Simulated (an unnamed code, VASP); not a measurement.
## Cross-check of Ru between VASP and the unnamed code

Wanted: the spread between two codes on one cell, functional and k mesh. The structure shown is the end of the unnamed-code relaxation below.

Calculated with the unnamed code; plane waves, with VASP 6.6.1 beside it; PBEsol.

### 1. The starting structure

Symmetry: P6_3/mmc, No. 194, hexagonal system. Conventional cell: a = 2.609 Å, b = 2.609 Å, c = 4.322 Å, α = 90.00°, β = 90.00°, γ = 120.00°. Ru has 12 Ru at 2.61 to 2.63 Å nearest.

### 2. The unnamed code: relaxation, PBEsol

The unnamed code runs on its PAW soft_1 files.

This run makes the geometry at which the two programs are then compared.

Contents of input.yaml:

```yaml
crystal:
  lattice:
    - [2.60898184, 0.0, 0.0]
    - [-1.30449092, 2.2594445515, 0.0]
    - [0.0, 0.0, 4.328432164]
  atoms:
    - { symbol: Ru, position: [0.3333333, 0.6666667, 0.75] }
    - { symbol: Ru, position: [0.6666667, 0.3333333, 0.25] }
kpoints:
  mp_grid: { grid: [18, 18, 10] }
scf:
  occupations: { method: fermi_dirac, width: 0.05 }
hamiltonian:
  xc: pbesol
  pseudopotentials: { kind: paw, paw: { folder: soft_1 }, xc_functional: pbe }
basis:
  ecutwfc: 600
output:
  forces: true
  stress: true
relax:
  f_tol: 0.005
  max_steps: 70
  cell: { stress_tol: 0.02, p_target: 0, fix: [a, b, alpha, beta, gamma] }
```

Launch:

```bash
dft run input.yaml --threads 3 --pin off --max-ram 5120MiB --backend cpu --events-out ev --progress --plain --runs-dir out
```

Numbers of over 12 decimals in the logs are rounded to 6 here.

The program printed:

```text
Engine: dft, x86_64-unknown-linux-gnu
Pseudopotentials: kind: paw
Pseudopotential: Ru, paw, valence charge 16, recommended cutoff 420 eV (normal), soft_1/Ru.paw
Functional definition: PBEsol
  exchange = pbesol_x
  correlation = pbesol_c
Crystal: 2 atoms, lattice volume = 25.515 Å³
Basis set: ecut = 600 eV, 869 PW (Γ), exchange–correlation on 48×48×72 points (8 copies of the dense FFT grid, shifted against one another)
Bands: 20, of which v1, the nominal top of the filled ones, is band 16 counted from 1 (15 counted from 0)
Symmetry: 24 space group operations
Space group: P63/mmc (ITA 194), of the structure as read, at distance tolerance 2.9e-5 Å
k-points: 222 of 3240
Non-local potential: Ru, projectors of the file, l = 0: 3, l = 1: 2, l = 2: 2, l = 3: 1
PAW form: soft (Blöchl's): semilocal exchange-correlation on the pseudo side does not see the compensation charge
PAW frozen core: Ru, regenerated for the run's functional, and the local potential with it (the file was generated under x = pbe(κ = 0.804, μ = 0.219515), c = pbe(β = 0.066725))
PAW one-centre angular grid: Ru, 590 points (default); XC on 64 Gauss nodes
Initial density: superposition of atomic densities (chi_scale 0.1, normalization cell)
Initial wavefunctions: pseudopotential atomic-orbital guess
Functional: x = pbesol(κ = 0.804, μ = 0.123457), c = pbesol(β = 0.046)
SCF iter   1: F=—  HF=-11634.361658 eV  |F-HF|=—  |Δ(HF+E_count)|=         —  Δρ=1.30e-1  dr2=4.02e0  ethr=3.10e-3  ⟨swp⟩=5.2  Hψ=18635  notcnv=0
preconditioner: auto → none  [metal: Δε(μ)=0.013 eV  Ē_g=6.698 eV  σ=0.050 eV  W_gap=0.07  n_scr=8 (ndim 8)  ℏωp=29.4 eV  f_vac=0.000  D(μ)=1.23/eV (n_scr^D=10)  sad-step TF]
SCF iter   2: F=—  HF=-11633.370195 eV  |F-HF|=—  |Δ(HF+E_count)|=   9.91e-1  Δρ=7.03e-2  dr2=1.15e0  ethr=3.10e-3  ⟨swp⟩=2.4  Hψ=9053  notcnv=0  defer=11
SCF iter   3: F=—  HF=-11632.983991 eV  |F-HF|=—  |Δ(HF+E_count)|=   3.86e-1  Δρ=3.91e-3  dr2=1.55e-3  ethr=3.10e-3  ⟨swp⟩=2.0  Hψ=7062  notcnv=0  defer=11
SCF iter   4: F=—  HF=-11632.985341 eV  |F-HF|=—  |Δ(HF+E_count)|=   1.35e-3  Δρ=3.69e-4  dr2=8.87e-6  ethr=4.85e-6  ⟨swp⟩=2.2  Hψ=9391  notcnv=0  defer=9
SCF iter   5: F=—  HF=-11632.985359 eV  |F-HF|=—  |Δ(HF+E_count)|=   1.75e-5  Δρ=1.13e-4  dr2=2.27e-6  ethr=2.77e-8  ⟨swp⟩=2.1  Hψ=7780  notcnv=0  defer=9
SCF iter   6: F=-11632.985358 eV  HF=-11632.985358 eV  |F-HF|=4.17e-8  |Δ(HF+E_count)|=   7.76e-7  Δρ=2.08e-5  dr2=5.59e-8  ethr=3.13e-10  ⟨swp⟩=3.0  Hψ=19685  notcnv=0
SCF 1 converged in 6 iterations: F = -11632.985358 eV  dr2 = 5.59e-8
  greatest PAW one-centre occupation: 1.000 electrons in one spin orbital (limit 2), on the Ru atom at site 1 (counted from 0), in its partial waves of l = 0
relax step   1: F+E_penalty+E_count = -11632.98535812 eV  Δ(F+E_penalty+E_count) = +0.000e0 eV  max|allowed force component| = 6.476e-17 eV/Å  Δτ_max = 0.0000 Å  P = +16.864 GPa  Ω = 25.515 Å³  fix = [a, b, alpha, beta, gamma]  reactions: a +25.865, b +25.865 GPa  (6 SCF iters, dr2 threshold 1.00e-7 eV, accepted)
[...]
relax step   2: F+E_penalty+E_count = -11632.98541752 eV  Δ(F+E_penalty+E_count) = -5.941e-5 eV  max|allowed force component| = 8.442e-17 eV/Å  Δτ_max = 0.0000 Å  P = +17.917 GPa  Ω = 25.448 Å³  energy of the carried Pulay correction = +4.761e-6 eV  fix = [a, b, alpha, beta, gamma]  reactions: a +26.434, b +26.434 GPa  (6 SCF iters, dr2 threshold 2.00e-7 eV, accepted)
[...]
relax step   3: F+E_penalty+E_count = -11632.98549564 eV  Δ(F+E_penalty+E_count) = -7.812e-5 eV  max|allowed force component| = 8.327e-17 eV/Å  Δτ_max = 0.0000 Å  P = +17.454 GPa  Ω = 25.478 Å³  energy of the carried Pulay correction = +2.679e-6 eV  fix = [a, b, alpha, beta, gamma]  reactions: a +26.183, b +26.183 GPa  (6 SCF iters, dr2 threshold 2.00e-7 eV, accepted)
[...]
relax step   4: F+E_penalty+E_count = -11632.98549347 eV  Δ(F+E_penalty+E_count) = +2.173e-6 eV  max|allowed force component| = 8.327e-17 eV/Å  Δτ_max = 0.0000 Å  P = +17.454 GPa  Ω = 25.478 Å³  fix = [a, b, alpha, beta, gamma]  reactions: a +26.183, b +26.183 GPa  stress off target by 4.79e-3 GPa on what of the cell is left free  SCF on the basis re-selected at this cell (its energy is not comparable with the rows above)  (8 SCF iters)
basis re-selected at this cell: Δ(F+E_penalty+E_count) = +2.173e-6 eV, ΔP = +0.000 GPa vs the last step (what re-selecting the basis moved, of the pressure what is left beyond the Pulay correction that the steps carried, after the strain that the cell walked since its last selection, with what the two solves' SCF thresholds leave and, on support functions, any second-order correction that the steps lacked; it is no m [...]
SCF converged after 8 iterations
Free energy (F): -11632.985493 eV
Harris-Foulkes:  -11632.985493 eV  (|F-HF|=0.00e0)
Internal energy: -11632.974532 eV  (E = F + TS)
E sigma→0 (E₀):  -11632.980013 eV
Entropy (-TS):   -0.010961 eV (-5.481 meV/atom)
Fermi energy:    25.061818 eV
--- Per-component energies (eV) ---
  E_band       = -62.345356
  E_kinetic    = 926.218332
  E_local      = -2406.665469  (includes V_loc(G=0)·N_el)
  E_nonlocal   = 828.820689
  E_hartree    = 797.601316
  E_xc         = -340.534002
  E_vxc        = -432.152072  (∫ρ·V_xc dr)
  E_paw        = -6880.365734  (= ΣΔE_a)
  E_vpaw       = -573.770152  (= ΣTr[D̂ρ^β])
  E_aug_tail   = 0.000684  (compensation charges beyond the density's cutoff)
  E_ewald      = -4558.556941
  E_core_change = 0.506593  (= ΣΔE_core)
  E_smearing   = -0.010961  (= −TS)
  E_closure    = 0.000000  (closes the sum)
  Σ components = -11632.985493   (vs F -11632.985493, Δ=0.00e0)
--- Forces (eV/Å), atoms counted from 1 ---
  atom   1  Ru    -0.00000000     0.00000000    -0.00000000
  atom   2  Ru    -0.00000000    -0.00000000     0.00000000
  max |Σ_I F_I| component: 2.78e-17 eV/Å
--- Stress (GPa, compression-positive) ---
       26.183423       0.000000       0.000000
        0.000000      26.183423      -0.000000
        0.000000      -0.000000      -0.004792
  P = ⅓ Tr σ = 17.4540 GPa (174.540 kbar)
--- Relaxed structure (3 steps of the walk, 3 accepted, 1 SCFs on fresh bases) ---
  F+E_penalty+E_count = -11632.98549347 eV   max|allowed force component| = 8.327e-17 eV/Å   (the final SCF, on the basis selected at the relaxed cell)
  cell:  # Å, volume = 25.4777 Å³
    - [2.608982, 0, 0]
    - [-1.304491, 2.259445, 0]
    - [0, 0, 4.322031]
  atoms:
    - { symbol: Ru, position: [0.333333, 0.666667, 0.75] }
    - { symbol: Ru, position: [0.666667, 0.333333, 0.25] }
```

Run time: 17 s. Hardware: 3 threads of Intel Xeon at 2.80GHz (Skylake/Cascade Lake), shared host; peak memory 0.48 GiB.

The column dr2 measures how far the density is from self-consistency, as an energy; F and HF (Harris–Foulkes) agree once it is small.

### 3. VASP: single point, PBEsol, pair 1

The same cell, functional, mesh and smearing now go to VASP, with its own data sets.

Lines of VASP's logs that name or quote its potential files are left out.

Contents of INCAR:

```
SYSTEM = Ru
PREC = Accurate
ENCUT = 500
EDIFF = 1E-06
NELM = 120
ISMEAR = -1
SIGMA = 0.05
LREAL = .FALSE.
ALGO = Normal
GGA = PS
NBANDS = 20
LASPH = .TRUE.
LORBIT = 11
LWAVE = .FALSE.
LCHARG = .FALSE.
ISIF = 2
GGA_COMPAT = .FALSE.
KPAR = 2
```

Contents of POSCAR:

```
Ru
1.0
    2.6089818400      0.0000000000      0.0000000000
   -1.3044909200      2.2594445515      0.0000000000
    0.0000000000      0.0000000000      4.3220306303
Ru
2
Direct
    0.3333333334      0.6666666668      0.7500000000
    0.6666666668      0.3333333334      0.2500000000
```

Contents of KPOINTS:

```
Automatic mesh
0
Gamma
18 18 10
0 0 0
```

Potentials, in the order of the species: Ru_pv (PBE family, release 64).

Launch:

```bash
mpirun -np 2 vasp_std
```

The program printed:

```text
[banner, memory and clock lines left out]
running    2 mpi-ranks, on    1 nodes
 distrk:  each k-point on    1 cores,    2 groups
 distr:  one band on    1 cores,    1 groups

 POSCAR found type information on POSCAR Ru
 POSCAR found :  1 types and       2 ions
|                                                                             |
|               ----> ADVICE to this user running VASP <----                  |
|                                                                             |
|     You enforced a specific xc type in the INCAR file but a different       |
|     [... a line on the potential file left out ...]
|     I HOPE YOU KNOW WHAT YOU ARE DOING!                                     |
|                                                                             |

 LDA part: xc-table for (Slater+PW92), standard interpolation
 POSCAR, INCAR and KPOINTS ok, starting setup
 FFT: planning ... GRIDC
 FFT: planning ... GRID_SOFT
 FFT: planning ... GRID
 WAVECAR not read
 entering main loop
       N       E                     dE             d eps       ncg     rms          rms(c)
DAV:   1     0.280840405214E+03    0.28084E+03   -0.17375E+04  8896   0.153E+03
DAV:   2    -0.158219732869E+02   -0.29666E+03   -0.28844E+03  9116   0.458E+02
DAV:   3    -0.216938795103E+02   -0.58719E+01   -0.58248E+01 10176   0.720E+01
DAV:   4    -0.217393980663E+02   -0.45519E-01   -0.45455E-01 11384   0.598E+00
DAV:   5    -0.217400618255E+02   -0.66376E-03   -0.66210E-03  9984   0.632E-01    0.224E+01
DAV:   6    -0.203388849509E+02    0.14012E+01   -0.30697E+00 10364   0.178E+01    0.663E+00
DAV:   7    -0.202366423919E+02    0.10224E+00   -0.69115E-01 10168   0.628E+00    0.109E+00
DAV:   8    -0.202272087081E+02    0.94337E-02   -0.25547E-02  9956   0.141E+00    0.424E-01
DAV:   9    -0.202261122429E+02    0.10965E-02   -0.19039E-03 10224   0.495E-01    0.400E-02
DAV:  10    -0.202261034136E+02    0.88293E-05   -0.16630E-04  9848   0.133E-01    0.303E-02
DAV:  11    -0.202261030323E+02    0.38128E-06   -0.66728E-06 10132   0.253E-02
   1 F= -.20226103E+02 E0= -.20220620E+02  d E =-.109662E-01
```

From OUTCAR (step 3):

```text
ion  position               nearest neighbor table
   1  0.333  0.667  0.750-   2 2.63   2 2.63   2 2.63   2 2.63   2 2.63   2 2.63
   2  0.667  0.333  0.250-   1 2.63   1 2.63   1 2.63   1 2.63   1 2.63   1 2.63

  LATTYP: Found a hexagonal cell.
 ALAT       =     2.6089818400
 C/A-ratio  =     1.6565966708

 Subroutine GETGRP returns: Found 24 space group operations
 (whereof 12 operations were pure point group operations)

The static configuration has the point symmetry D_3d.
 The point group associated with its full space group is D_6h.

 Found    222 irreducible k-points:

   k-points           NKPTS =    222   k-points in BZ     NKDIM =    222   number of bands    NBANDS=     20

   dimension x,y,z NGX =    20 NGY =   20 NGZ =   32
   dimension x,y,z NGXF=    40 NGYF=   40 NGZF=   64

   ENCUT  =  500.0 eV  36.75 Ry    6.06 a.u.   4.76  4.76  7.88*2*pi/ulx,y,z

   NELECT =      28.0000    total number of electrons

 k-points in reciprocal lattice and weights: Automatic mesh
   0.00000000  0.00000000  0.00000000       0.000
   0.05555556 -0.00000000  0.00000000       0.002
   0.11111111 -0.00000000  0.00000000       0.002
   0.16666667 -0.00000000  0.00000000       0.002
   0.22222222 -0.00000000  0.00000000       0.002
   0.27777778  0.00000000  0.00000000       0.002
   0.33333333  0.00000000  0.00000000       0.002
   0.38888889  0.00000000  0.00000000       0.002
   0.44444444 -0.00000000  0.00000000       0.002
[...]
0.33333333  0.27777778  0.50000000       0.004
   0.33333333  0.33333333  0.50000000       0.001

 average (electrostatic) potential at core
       1 -65.9935       2 -65.9935

 E-fermi :  13.9042

 k-point     1 :       0.0000    0.0000    0.0000
  band No.  band energies     occupation
    ...
     11      11.0745      2.00000
     12      11.7203      2.00000
     13      11.7203      2.00000
     14      12.7601      2.00000
     15      12.7601      2.00000
     16      14.6791      0.00000
     17      15.2341      0.00000
     18      15.2341      0.00000
     19      24.0732      0.00000
     20      24.1191      0.00000

 k-point     2 :       0.0556   -0.0000    0.0000
  band No.  band energies     occupation
    ...
     12      11.6523      2.00000
     13      11.8214      2.00000
     14      12.6070      2.00000
     15      12.6782      2.00000
     16      13.7396      1.92833
     17      15.2786      0.00000
     18      16.3406      0.00000
     19      24.0701      0.00000
     20      24.1192      0.00000

 k-point     3 :       0.1111   -0.0000    0.0000
  band No.  band energies     occupation
    ...
     12      11.5648      2.00000
     13      11.9861      2.00000
     14      12.1191      2.00000
     15      12.4611      2.00000
     16      12.9935      2.00000
     17      15.3885      0.00000
     18      17.7611      0.00000
     19      24.0576      0.00000
     20      24.1191      0.00000

  Total        4.1792652      4.1792652      0.0178517     -0.0000000     -0.0000000      0.0000000
  in kB      262.8148641    262.8148641      1.1226147     -0.0000000     -0.0000000      0.0000000
  external PRESSURE =     175.5841143 kB  Pullay stress =       0.0000000 kB

  energy-cutoff  :      500.00
  volume of cell :       25.48
      direct lattice vectors                 reciprocal lattice vectors
     2.608981840  0.000000000  0.000000000     0.383291284  0.221293326  0.000000000
    -1.304490920  2.259444552  0.000000000     0.000000000  0.442586652  0.000000000
     0.000000000  0.000000000  4.322030630     0.000000000  0.000000000  0.231372724

 POSITION                                       TOTAL-FORCE (eV/Angst)
 -----------------------------------------------------------------------------------
      0.00000      1.50630      3.24152        -0.000000     -0.000000      0.000000
      1.30449      0.75315      1.08051         0.000000      0.000000      0.000000
 -----------------------------------------------------------------------------------
    total drift:                               -0.000000     -0.000000      0.000000

  FREE ENERGIE OF THE ION-ELECTRON SYSTEM (eV)
  ---------------------------------------------------
  free  energy   TOTEN  =       -20.2261030323 eV

  energy  without entropy=      -20.2151368034  energy(sigma->0) =      -20.22061992

 total charge
# of ion       s       p       d       tot
------------------------------------------
    1        0.430   6.358   6.020  12.808
    2        0.430   6.358   6.020  12.808
--------------------------------------------------
tot          0.861  12.715  12.040  25.616

[... 3 further parts left out ...]
```

The run ends at a pressure of 17.56 GPa.

### 4. Comparison

Known differences besides the potentials themselves: the data sets hold 32 valence electrons in the unnamed code (on its PAW soft_1 files) and 28 in VASP; the cutoff is 600 eV in the unnamed code and 500 eV in VASP; the unnamed code makes its cores anew for this functional, VASP keeps those of its PBE data sets; the unnamed code's pressure holds a Pulay correction, VASP's none. Total energies have different zeros and are not compared.

The two programs side by side:

| quantity | unnamed code | VASP | difference |
| --- | --- | --- | --- |
| pressure (GPa) | 17.45 | 17.56 | -0.10 |

### 5. The unnamed code: relaxation, PBEsol

This run makes the geometry at which the two programs are then compared. The cell compared in this pair holds 25.87 Å³, against 25.48 Å³ for the pair before.

The structure compared here is the end of the unnamed-code relaxation.

input.yaml, as its differences from that of step 2:

```diff
@@ -2,5 +2,5 @@
   lattice:
-    - [2.60898184, 0.0, 0.0]
-    - [-1.30449092, 2.2594445515, 0.0]
-    - [0.0, 0.0, 4.328432164]
+    - [2.63587856, 0.0, 0.0]
+    - [-1.31793928, 2.2827377943, 0.0]
+    - [0.0, 0.0, 4.302920776]
   atoms:
```

Launch:

```bash
dft run input.yaml --threads 3 --pin off --max-ram 5120MiB --backend cpu --events-out ev --progress --plain --runs-dir out
```

The program printed:

```text
[...]
Crystal: 2 atoms, lattice volume = 25.891 Å³
Basis set: ecut = 600 eV, 845 PW (Γ), exchange–correlation on 48×48×72 points (8 copies of the dense FFT grid, shifted against one another)
Bands: 20, of which v1, the nominal top of the filled ones, is band 16 counted from 1 (15 counted from 0)
Symmetry: 24 space group operations
[...]
k-points: 222 of 3240
[...]
-0.000000      16.295558       0.000000
        0.000000       0.000000      -0.001110
  P = ⅓ Tr σ = 10.8633 GPa (108.633 kbar)
--- Relaxed structure (3 steps of the walk, 3 accepted, 1 SCFs on fresh bases) ---
[...]
cell:  # Å, volume = 25.8692 Å³
    - [2.635879, 0, 0]
    - [-1.317939, 2.282738, 0]
    - [0, 0, 4.299336]
  atoms:
    - { symbol: Ru, position: [0.333333, 0.666667, 0.750000] }
    - { symbol: Ru, position: [0.666667, 0.333333, 0.25] }
[key lines of the parts left out:]
SCF converged after 8 iterations
Free energy (F): -11633.054924 eV
Fermi energy:    24.596338 eV
```

It took 16 s on 3 threads of Intel Xeon at 2.80GHz (Skylake/Cascade Lake), shared host; peak memory 0.48 GiB.

### 6. VASP: single point, PBEsol, pair 2

The same cell, functional, mesh and smearing now go to VASP, with its own data sets.

INCAR is that of step 3.

Contents of POSCAR:

```
Ru
1.0
    2.6358785600      0.0000000000      0.0000000000
   -1.3179392800      2.2827377943      0.0000000000
    0.0000000000      0.0000000000      4.2993358602
Ru
2
Direct
    0.3333333334      0.6666666668      0.7500000000
    0.6666666668      0.3333333334      0.2500000000
```

KPOINTS is that of step 3.

Launch:

```bash
mpirun -np 2 vasp_std
```

The program printed:

```text
[banner, memory and clock lines left out]
running    2 mpi-ranks, on    1 nodes
[...]
[... a notice as in an earlier step ...]

 LDA part: xc-table for (Slater+PW92), standard interpolation
 POSCAR, INCAR and KPOINTS ok, starting setup
[...]
entering main loop
       N       E                     dE             d eps       ncg     rms          rms(c)
DAV:   1     0.280332388804E+03    0.28033E+03   -0.17277E+04  8904   0.152E+03
DAV:   2    -0.159877080635E+02   -0.29632E+03   -0.28804E+03  9108   0.456E+02
DAV:   3    -0.217938336555E+02   -0.58061E+01   -0.57611E+01 10204   0.716E+01
DAV:   4    -0.218383596989E+02   -0.44526E-01   -0.44486E-01 11280   0.593E+00
[...]
DAV:   9    -0.202957922145E+02    0.13739E-02   -0.23401E-03 10148   0.548E-01    0.421E-02
DAV:  10    -0.202957810758E+02    0.11139E-04   -0.17691E-04 10004   0.137E-01    0.290E-02
DAV:  11    -0.202957814204E+02   -0.34463E-06   -0.57899E-06 10160   0.234E-02
   1 F= -.20295781E+02 E0= -.20289732E+02  d E =-.120998E-01
```

Hardware: 2 MPI ranks of AMD EPYC 9R45 (Zen 5), shared host.

[end of part 1 of 2]

[Lines on the potential files, build, host, timing and source positions are cut from VASP's logs without a mark.]

[Logs are printed without paths, hosts, clocks, repeated set-up lines and the standing remarks that a program may print on its own settings, such as how far it seeks lower states.]

[Hosts, paths, dates, database ids (printed as entryN), source tags and the programs' standing remarks are cut or masked in the printed files.]

[VASP runs that did not converge can be left out without a line of their own.]
